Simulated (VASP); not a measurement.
## GaS monolayer and its bilayer

Aim: relax GaS monolayer, place its levels against the vacuum, then find how two sheets stack and bind.

Calculated with VASP 6.6.1; PBE with D3(BJ); plane waves and PAW (Ga, S), in the first sound run; inputs show where later runs differ.

Report form: the programs' logs are mostly left out.

### Step 1. Starting point

The cell holds 4 atoms: 2 Ga and 2 S. Its edges and angles: a = 3.640 Å, b = 3.640 Å, c = 22.000 Å, α = 90.0°, β = 90.0°, γ = 120.0°. Vacuum lies along c.

As a file:

```xyz
4
Lattice="3.6400 0.0000 0.0000 -1.8200 3.1523 0.0000 0.0000 0.0000 22.0000" Properties=species:S:1:pos:R:3
Ga    0.0000    2.1016    9.7650
Ga    0.0000    2.1016   12.2350
S     1.8200    1.0508    8.6750
S     1.8200    1.0508   13.3250
```

### Step 2. Relaxing the monolayer

The sheet's cell relaxes in its plane with the atoms, while the vacuum is kept.

INCAR reads:

```
SYSTEM = GaS
PREC = Normal
ENCUT = 350
EDIFF = 1E-06
NELM = 120
ISMEAR = 0
SIGMA = 0.03
LREAL = .FALSE.
ALGO = Normal
GGA = PE
IVDW = 12
NBANDS = 15
LORBIT = 11
LWAVE = .FALSE.
LCHARG = .FALSE.
KPAR = 4
IBRION = 2
NSW = 50
ISIF = 3
EDIFFG = -0.015
POTIM = 0.4
IDIPOL = 3
LDIPOL = .TRUE.
DIPOL = 0.5 0.5 0.5
LATTICE_CONSTRAINTS = .TRUE. .TRUE. .FALSE.
```

POSCAR reads:

```
GaS
1.0
    3.6400000000      0.0000000000      0.0000000000
   -1.8200000000      3.1523324698      0.0000000000
    0.0000000000      0.0000000000     22.0000000000
Ga S
2 2
Direct
    0.3333333333      0.6666666667      0.4438636364
    0.3333333333      0.6666666667      0.5561363636
    0.6666666667      0.3333333333      0.3943181818
    0.6666666667      0.3333333333      0.6056818182
```

KPOINTS reads:

```
Automatic mesh
0
Gamma
12 12 1
0 0 0
```

Potentials, in the order of the species: Ga and S (PBE family, release 64).

Command:

```bash
mpirun -np 4 vasp_std
```

Wall time 14 s (4 MPI ranks of AMD EPYC 9R45, shared host); peak memory 0.77 GiB; 55 s of CPU time.

The gap is read on the k-mesh alone, so it is an upper bound where the band edges lie off the mesh. The data set Ga keeps the semicore shell frozen, which is cheaper and a little less accurate. The run keeps the 12 symmetry operations of its start, so it cannot find a distortion of lower symmetry.

The steps of the relaxation:

```
step  energy less that of the first step (eV)  largest force (eV/Å)  pressure (GPa)  volume (Å³)
   1                                   0.0000                0.0550           -0.44       252.44
   2                                  -0.0076                0.1607            0.00       248.25
   3                                  -0.0076                0.1618            0.00       248.22
   4                                  -0.0091                0.0270            0.01       247.51
   5                                  -0.0091                0.0157            0.01       247.37
   6                                  -0.0091                0.0134            0.01       247.36
```

```
cell as run  before  after  change
      a (Å)   3.640  3.603  -1.0 %
      b (Å)   3.640  3.603  -1.0 %
```

The relaxed structure:

```xyz
4
Lattice="3.6032 0.0000 0.0000 -1.8016 3.1204 0.0000 0.0000 0.0000 22.0000" Properties=species:S:1:pos:R:3
Ga    0.0000    2.0803    9.7743
Ga    0.0000    2.0803   12.2257
S     1.8016    1.0401    8.6734
S     1.8016    1.0401   13.3266
```

Numbers from this step:

* electronic cycles: 46
* electrons: 18
* free energy (TOTEN): -17.51 eV
* Fermi energy: -3.269 eV
* metallic: no
* dipole moment: 0, 0, 0 e·Å
* gap on the k-mesh: 2.543 eV
* least direct gap on the k-mesh: 2.707 eV

The run ended after 6 ionic steps, 0.009 eV below its first step, once forces and stress met EDIFFG = -0.015.

### Step 3. A second relaxation

The plane waves were chosen for the start cell, so the relaxation is repeated from its end.

INCAR, as its differences from that of step 2:

```diff
@@ -17,3 +17,3 @@
 IBRION = 2
-NSW = 50
+NSW = 30
 ISIF = 3
```

POSCAR reads:

```
GaS
1.0
    3.6031627754      0.0000000000      0.0000000000
   -1.8015813877      3.1204304975      0.0000000000
    0.0000000000      0.0000000000     22.0000000000
Ga S
2 2
Direct
    0.3333333333      0.6666666667      0.4442858712
    0.3333333333      0.6666666667      0.5557141288
    0.6666666667      0.3333333333      0.3942470002
    0.6666666667      0.3333333333      0.6057529998
```

KPOINTS is that of step 2.

Command:

```bash
mpirun -np 4 vasp_std
```

Elapsed: 5.4 s, on 4 MPI ranks; peak memory 0.69 GiB.

Little changed from the start: no atom moved by 0.005 Å and no cell edge by 0.1 %.

Numbers from this step:

* electronic cycles: 22

The start already met the threshold, so nothing moved.

### Step 4. Potential and states of the slab

A static run writes the electrostatic potential without exchange and correlation (LVHAR), which is flat in the vacuum and gives the level to count from. The dipole correction cancels the field that unlike faces would set up across the vacuum.

INCAR reads:

```
SYSTEM = GaS
PREC = Normal
ENCUT = 350
EDIFF = 1E-06
NELM = 120
ISMEAR = 0
SIGMA = 0.03
LREAL = .FALSE.
ALGO = Fast
GGA = PE
IVDW = 12
NBANDS = 15
LORBIT = 11
LWAVE = .FALSE.
LCHARG = .TRUE.
IDIPOL = 3
LDIPOL = .TRUE.
DIPOL = 0.5 0.5 0.5
LVHAR = .TRUE.
LVACPOTAV = .TRUE.
NEDOS = 1500
LELF = .TRUE.
```

POSCAR is that of step 3.

KPOINTS is that of step 3.

KPOINTS_OPT reads:

```
Line mode
14
Line-mode
Reciprocal
  0.00000000   0.00000000   0.00000000 GAMMA
  0.50000000   0.00000000   0.00000000 M

  0.50000000   0.00000000   0.00000000 M
  0.33333333   0.33333333   0.00000000 K

  0.33333333   0.33333333   0.00000000 K
  0.00000000   0.00000000   0.00000000 GAMMA
```

Command:

```bash
mpirun -np 4 vasp_std
```

The job ended after 9 s (4 MPI ranks; peak memory 0.53 GiB; 34 s of CPU time).

This step gave:

| Item | Value |
| --- | --- |
| electronic cycles | 21 |
| Fermi energy | -3.265 eV |
| least gap on mesh and path | 2.541 eV |
| least direct gap on mesh and path | 2.707 eV |
| vacuum levels | 2.886, 2.886 eV |
| ionisation potentials of the upper and lower face | 6.286, 6.286 eV |
| electron affinities of the upper and lower face | 3.745, 3.745 eV |

Electronic bands along the path, in eV, zero at the valence-band top; v1 is the highest filled band, c1 the lowest empty one:

```
          point     v4     v3     v2     v1    c1    c2    c3    c4
              Γ  -0.81  -0.72  -0.72  -0.11  2.60  3.68  5.42  5.42
0.46 of the way  -2.26  -1.45  -1.29  -0.06  3.38  3.61  5.60  5.66
              M  -2.08  -1.87  -1.80  -1.18  2.54  2.81  4.67  4.88
0.46 of the way  -2.80  -2.44  -1.65  -1.17  2.97  3.45  5.13  5.42
              K  -3.69  -2.17  -1.53  -1.33  2.74  3.89  4.97  5.82
0.46 of the way  -2.40  -2.12  -2.09  -0.23  3.68  3.99  4.94  6.12
              Γ  -0.81  -0.72  -0.72  -0.11  2.60  3.68  5.42  5.42
```

Of the projections kept (Ga, S), the largest for each band there; the rest of the weight can lie on other orbitals:

```
point      v4      v3      v2       v1       c1       c2       c3       c4
    Γ  S 0.77  S 0.80  S 0.80   S 0.64  Ga 0.52  Ga 0.75  Ga 0.93  Ga 0.93
    M  S 0.66  S 0.70  S 0.77  Ga 0.61  Ga 0.60  Ga 0.69  Ga 0.84  Ga 0.79
    K  S 0.62  S 0.74  S 0.82  Ga 0.75  Ga 0.64  Ga 0.67  Ga 0.55  Ga 0.73
    Γ  S 0.77  S 0.80  S 0.80   S 0.64  Ga 0.52  Ga 0.75  Ga 0.93  Ga 0.93
```

Zero at the Fermi level. The planar average of the electrostatic potential by height:

```
height (Å)  planar average of the electrostatic potential (eV)
         0                                                6.15
         1                                                6.15
         2                                                6.15
         3                                                6.15
         4                                                6.15
         5                                                6.15
         6                                                6.14
         7                                                5.92
         8                                               0.781
         9                                               -10.5
        10                                               -1.20
        11                                                2.78
        12                                               -1.20
        13                                               -10.5
        14                                               0.781
        15                                                5.92
        16                                                6.14
        17                                                6.15
        18                                                6.15
        19                                                6.15
        20                                                6.15
        21                                                6.15
```

Density of states in the PAW spheres, an atom over height of the layer and energy from the Fermi level.

Ten even steps from '_' (0.00 states/eV) to '@' (1.04 states/eV), each cell a mean:
```
________
........
::::::::
::....::
========
++::::++
@@----@@
@@====@@
--::::--
--::::--
++====++
........
________
__....__
__....__
........
--####--
..----..
..++++..
________
________
________
```
Columns: height of the layer (Å) from 8.7 to 13.3 (not evenly spaced); rows upwards: energy from the Fermi level (eV) from -7.9 to 0.5.

Valence density in the ca plane at fractional y = 0.333, with atoms of S within 0.2 Å of it. It is the smooth field of the valence electrons, not physical close to the nuclei.

Ten even steps from '0' (0.0 e/Å³) to '9' (1.1 e/Å³), each cell a mean:
```
00000000000000000024664210000123565310000000
00000000000000000159998410000126999720000000
00000000000000000279349510000137817941000000
00000000000000000269679410000137959831000000
00000000000000000136896310000125898520000000
00000000000000000012343210000112343100000000
00000000000000000000111111101111111000000000
00000000000000000000011111111111110000000000
00000000000000000001122111000112221000000000
```
Columns run along c (16.0 Å, from fractional 0.06 to 0.78 of the cell), rows up along a (3.6 Å). Atoms in or near the plane, at fractional coordinates: S at (0.39, 0.67), S at (0.61, 0.67).

ELF in the ca plane at fractional y = 0.333, with atoms of S within 0.2 Å of it. It is the smooth field of the valence electrons, not physical close to the nuclei.

Values, 5 rows by 16 columns, each cell a mean:
```
0.00 0.00 0.00 0.00 0.03 0.31 0.77 0.82 0.68 0.17 0.20 0.72 0.82 0.72 0.24 0.00
0.00 0.00 0.00 0.00 0.02 0.36 0.89 0.60 0.69 0.12 0.17 0.69 0.64 0.87 0.47 0.00
0.00 0.00 0.00 0.00 0.01 0.31 0.76 0.81 0.68 0.18 0.21 0.72 0.82 0.73 0.23 0.02
0.00 0.00 0.00 0.00 0.00 0.07 0.19 0.40 0.47 0.49 0.48 0.48 0.38 0.17 0.06 0.00
0.00 0.00 0.00 0.00 0.01 0.04 0.16 0.38 0.46 0.50 0.49 0.46 0.36 0.16 0.06 0.01
```
Columns run along c (16.0 Å, from fractional 0.06 to 0.78 of the cell), rows up along a (3.6 Å). Atoms in or near the plane, at fractional coordinates: S at (0.39, 0.67), S at (0.61, 0.67).

The map of layer states is cut here 0.5 eV above the Fermi level, so it leaves out the states above that.

The vacuum level lies 6.29 eV above the highest filled level at the upper face; both faces agree, as the slab has next to no dipole.

The program found no field-free point at its default tolerance, but its printed level agrees with the flat part of the planar average.

### Step 5. The slab in a field, field -0.1

A field across the slab, with the atoms held, gives the electronic response: the dipole changes linearly with the field, and the energy has a linear term from the slab's own dipole and a quadratic one from its polarisability.

INCAR reads:

```
SYSTEM = GaS
PREC = Normal
ENCUT = 350
EDIFF = 1E-06
NELM = 120
ISMEAR = 0
SIGMA = 0.03
LREAL = .FALSE.
ALGO = Fast
GGA = PE
IVDW = 12
NBANDS = 15
LORBIT = 11
LWAVE = .FALSE.
LCHARG = .FALSE.
KPAR = 4
IDIPOL = 3
LDIPOL = .TRUE.
DIPOL = 0.5 0.5 0.5
EFIELD = -0.1
```

POSCAR is that of step 4.

KPOINTS is that of step 4.

Command:

```bash
mpirun -np 4 vasp_std
```

Elapsed: 5.2 s, on 4 MPI ranks; peak memory 0.67 GiB.

Numbers from this step:

* electronic cycles: 20
* Fermi energy: -3.270 eV
* dipole moment: 0, 0, -0.03927 e·Å

VASP counts the dipole in electrons times Å, so a positive number points the physical dipole along −c. A positive EFIELD is likewise a physical field along −c.

Energy at zero smearing: -17.50889 eV.

### Step 6. The slab in a field, field 0.1

INCAR, as its differences from that of step 5:

```diff
@@ -19,2 +19,2 @@
 DIPOL = 0.5 0.5 0.5
-EFIELD = -0.1
+EFIELD = 0.1
```

POSCAR is that of step 5.

KPOINTS is that of step 5.

Command:

```bash
mpirun -np 4 vasp_std
```

Elapsed: 4.8 s, on 4 MPI ranks; peak memory 0.67 GiB.

Numbers from this step:

| Item | Value |
| --- | --- |
| electronic cycles | 19 |
| Fermi energy | -3.272 eV |
| dipole moment | 0, 0, 0.03924 e·Å |

Energy at zero smearing: -17.50889 eV.

### Step 7. With spin-orbit coupling

This step: PBE with D3(BJ), spin-orbit coupling; plane waves and PAW (Ga, S) (VASP 6.6.1).

For heavy elements spin-orbit coupling shifts the highest filled levels.

INCAR, as its differences from that of step 6:

```diff
@@ -11,4 +11,8 @@
 IVDW = 12
-NBANDS = 15
-LORBIT = 11
+LNONCOLLINEAR = .TRUE.
+MAGMOM = 0 0 0 0 0 0 0 0 0 0 0 0
+NBANDS = 30
+GGA_COMPAT = .FALSE.
+LASPH = .TRUE.
+LSORBIT = .TRUE.
 LWAVE = .FALSE.
@@ -19,2 +23 @@
 DIPOL = 0.5 0.5 0.5
-EFIELD = 0.1
```

POSCAR is that of step 6.

KPOINTS is that of step 6.

KPOINTS_OPT is that of step 4.

Command:

```bash
mpirun -np 4 vasp_ncl
```

Elapsed: 50 s, on 4 MPI ranks; peak memory 2.1 GiB.

LASPH is switched on together with spin-orbit coupling, so the change from the scalar run holds both.

Numbers from this step:

```
electronic cycles                 : 20
free energy (TOTEN)               : -17.52 eV
Fermi energy                      : -3.234 eV
least gap on mesh and path        : 2.546 eV
least direct gap on mesh and path : 2.712 eV
dipole moment                     : 0, 0, 0 e·Å
```

On-site spin-orbit energy by atom:

```
atom  on-site spin-orbit energy (eV)
 Ga1                         -0.0046
 Ga2                         -0.0046
  S3                         -0.0019
  S4                         -0.0019
```

Electronic bands along the path, in eV, zero at the valence-band top; v1 is the highest filled band, c1 the lowest empty one:

```
          point     v4     v3     v2     v1    c1    c2    c3    c4
              Γ  -0.68  -0.68  -0.11  -0.11  2.61  2.61  3.68  3.68
0.46 of the way  -1.29  -1.29  -0.06  -0.06  3.39  3.39  3.61  3.61
              M  -1.80  -1.80  -1.18  -1.18  2.55  2.55  2.81  2.81
0.46 of the way  -1.66  -1.65  -1.18  -1.17  2.97  2.98  3.45  3.47
              K  -1.55  -1.53  -1.34  -1.32  2.73  2.75  3.88  3.91
0.46 of the way  -2.10  -2.08  -0.23  -0.23  3.68  3.69  3.98  4.01
              Γ  -0.68  -0.68  -0.11  -0.11  2.61  2.61  3.68  3.68
```

### Step 8. A rigid stacking

This step: PBE with D3(BJ); plane waves and PAW (Ga, S) (VASP 6.6.1).

System of this step: bilayer of GaS monolayer. The cell holds 8 atoms: 4 Ga and 4 S. Its edges and angles: a = 3.603 Å, b = 3.603 Å, c = 29.406 Å, α = 90.0°, β = 90.0°, γ = 120.0°. upper sheet same orientation, shifted by (0.00, 0.00). Vacuum lies along c.

Two rigid sheets are set at a typed distance in several high-symmetry stackings, to find where to start. The upper sheet is shifted or turned in the plane and never flipped over.

INCAR reads:

```
SYSTEM = GaS
PREC = Normal
ENCUT = 350
EDIFF = 1E-05
NELM = 120
ISMEAR = 0
SIGMA = 0.03
LREAL = .FALSE.
ALGO = Fast
GGA = PE
IVDW = 12
NBANDS = 26
LORBIT = 11
LWAVE = .FALSE.
LCHARG = .FALSE.
KPAR = 4
IDIPOL = 3
LDIPOL = .TRUE.
DIPOL = 0.5 0.5 0.5
```

POSCAR reads:

```
GaS
1.0
    3.6031627754      0.0000000000      0.0000000000
   -1.8015813877      3.1204304975      0.0000000000
    0.0000000000      0.0000000000     29.4062639824
Ga S
4 4
Direct
    0.3333333300      0.6666666700      0.3264901400
    0.3333333300      0.6666666700      0.4098540600
    0.3333333300      0.6666666700      0.5901459400
    0.3333333300      0.6666666700      0.6735098600
    0.6666666700      0.3333333300      0.2890540600
    0.6666666700      0.3333333300      0.4472901400
    0.6666666700      0.3333333300      0.5527098600
    0.6666666700      0.3333333300      0.7109459400
```

KPOINTS is that of step 7.

Command:

```bash
mpirun -np 4 vasp_std
```

Run time: 10 s. Hardware: 4 MPI ranks; peak memory 0.87 GiB.

Numbers from this step:

```yaml
electronic_cycles: 17
electrons: 36
free_energy_toten: -35.04 eV
fermi_energy: -1.325 eV
gap_on_the_k_mesh: 1.888 eV
least_direct_gap_on_the_k_mesh: 2.027 eV
```

Force by atom:

```
atom  x (eV/Å)  y (eV/Å)  z (eV/Å)   size
 Ga1     0.000     0.000    -0.016  0.016
 Ga2     0.000     0.000    -0.072  0.072
 Ga3     0.000     0.000     0.072  0.072
 Ga4     0.000     0.000     0.016  0.016
  S5     0.000     0.000    -0.009  0.009
  S6     0.000     0.000    -0.398  0.398
  S7     0.000     0.000     0.398  0.398
  S8     0.000     0.000     0.009  0.009
```

Energy at zero smearing: -35.04294 eV.

### Step 9. A rigid stacking

INCAR is that of step 8.

POSCAR reads:

```
GaS
1.0
    3.6031627754      0.0000000000      0.0000000000
   -1.8015813877      3.1204304975      0.0000000000
    0.0000000000      0.0000000000     29.4062639824
Ga S
4 4
Direct
    0.3333333300      0.6666666700      0.3264901400
    0.3333333300      0.6666666700      0.4098540600
    0.6666666700      0.3333333300      0.5901459400
    0.6666666700      0.3333333300      0.6735098600
    0.6666666700      0.3333333300      0.2890540600
    0.6666666700      0.3333333300      0.4472901400
    0.0000000000      1.0000000000      0.5527098600
    0.0000000000      1.0000000000      0.7109459400
```

KPOINTS is that of step 8.

Command:

```bash
mpirun -np 4 vasp_std
```

It took 9.4 s on 4 MPI ranks; peak memory 0.86 GiB.

Energy at zero smearing: -35.21176 eV.

### Step 10. A rigid stacking

INCAR is that of step 9.

POSCAR, as its differences from that of step 9:

```diff
@@ -14,3 +14,3 @@
     0.6666666700      0.3333333300      0.4472901400
-    0.0000000000      1.0000000000      0.5527098600
-    0.0000000000      1.0000000000      0.7109459400
+    0.3333333300      0.6666666700      0.5527098600
+    0.3333333300      0.6666666700      0.7109459400
```

KPOINTS is that of step 9.

Command:

```bash
mpirun -np 4 vasp_std
```

Run time: 9.4 s. Hardware: 4 MPI ranks; peak memory 0.88 GiB; 35 s of CPU time.

Energy at zero smearing: -35.21047 eV.

### Step 11. A rigid stacking

INCAR is that of step 10.

POSCAR reads:

```
GaS
1.0
    3.6031627754      0.0000000000      0.0000000000
   -1.8015813877      3.1204304975      0.0000000000
    0.0000000000      0.0000000000     29.4062639824
Ga S
4 4
Direct
    0.3333333300      0.6666666700      0.3264901400
    0.3333333300      0.6666666700      0.4098540600
    0.0000000000      1.0000000000      0.5901459400
    0.0000000000      1.0000000000      0.6735098600
    0.6666666700      0.3333333300      0.2890540600
    0.6666666700      0.3333333300      0.4472901400
    0.6666666700      0.3333333300      0.5527098600
    0.6666666700      0.3333333300      0.7109459400
```

KPOINTS is that of step 10.

Command:

```bash
mpirun -np 4 vasp_std
```

It took 9.4 s on 4 MPI ranks; peak memory 0.88 GiB; 36 s of CPU time.

Energy at zero smearing: -35.04584 eV.

### Step 12. A rigid stacking

INCAR is that of step 11.

POSCAR reads:

```
GaS
1.0
    3.6031627754      0.0000000000      0.0000000000
   -1.8015813877      3.1204304975      0.0000000000
    0.0000000000      0.0000000000     29.4062639824
Ga S
4 4
Direct
    0.3333333300      0.6666666700      0.3264901400
    0.3333333300      0.6666666700      0.4098540600
    0.3333333300      0.6666666700      0.5901459400
    0.3333333300      0.6666666700      0.6735098600
    0.6666666700      0.3333333300      0.2890540600
    0.6666666700      0.3333333300      0.4472901400
    1.0000000000      0.0000000000      0.5527098600
    1.0000000000      0.0000000000      0.7109459400
```

KPOINTS is that of step 11.

Command:

```bash
mpirun -np 4 vasp_std
```

The job ended after 9.2 s (4 MPI ranks; peak memory 0.87 GiB).

Energy at zero smearing: -35.21063 eV.

### Step 13. Relaxing the bilayer

The lowest stacking relaxes at the monolayer's lattice.

INCAR, as its differences from that of step 12:

```diff
@@ -3,3 +3,3 @@
 ENCUT = 350
-EDIFF = 1E-05
+EDIFF = 1E-06
 NELM = 120
@@ -16,2 +16,8 @@
 KPAR = 4
+IBRION = 2
+NSW = 50
+ISIF = 2
+EDIFFG = -0.015
+POTIM = 0.4
+MAXMIX = 40
 IDIPOL = 3
```

POSCAR reads:

```
GaS
1.0
    3.6031627754      0.0000000000      0.0000000000
   -1.8015813877      3.1204304975      0.0000000000
    0.0000000000      0.0000000000     29.4062639824
Ga S
4 4
Direct
    0.3333333300      0.6666666700      0.3264901400
    0.3333333300      0.6666666700      0.4098540600
    0.6666666700      0.3333333300      0.5901459400
    0.6666666700      0.3333333300      0.6735098600
    0.6666666700      0.3333333300      0.2890540600
    0.6666666700      0.3333333300      0.4472901400
    0.0000000000      1.0000000000      0.5527098600
    0.0000000000      1.0000000000      0.7109459400
```

KPOINTS is that of step 12.

Command:

```bash
mpirun -np 4 vasp_std
```

It took 14 s on 4 MPI ranks; peak memory 0.88 GiB.

The run keeps the 6 symmetry operations of its start, so it cannot find a distortion of lower symmetry.

Hardly anything moved in the relaxation; the energy changed by under 0.2 meV an atom.

This step gave:

| Quantity | Value |
| --- | --- |
| electronic cycles | 29 |
| Fermi energy | -1.518 eV |
| dipole moment | 0, 0, -7.03e-4 e·Å |
| gap on the k-mesh | 2.101 eV |
| least direct gap on the k-mesh | 2.190 eV |

The run ended after 2 ionic steps, 0.000 eV below its first step, once the forces on the free atoms met EDIFFG = -0.015.

(Continued in part 2 of 2.)

[Lines on the potential files, build, host, timing and source positions are cut from VASP's logs without a mark.]

[Logs are printed without paths, hosts, clocks, repeated set-up lines and the standing remarks that a program may print on its own settings, such as how far it seeks lower states.]

[Hosts, paths, dates, database ids (printed as entryN), source tags and the programs' standing remarks are cut or masked in the printed files.]

[Runs that stopped without an error message from VASP are left out.]

[In band tables of VASP the shares of atoms and orbitals are scaled to a sum of 1 inside the atoms' spheres.]
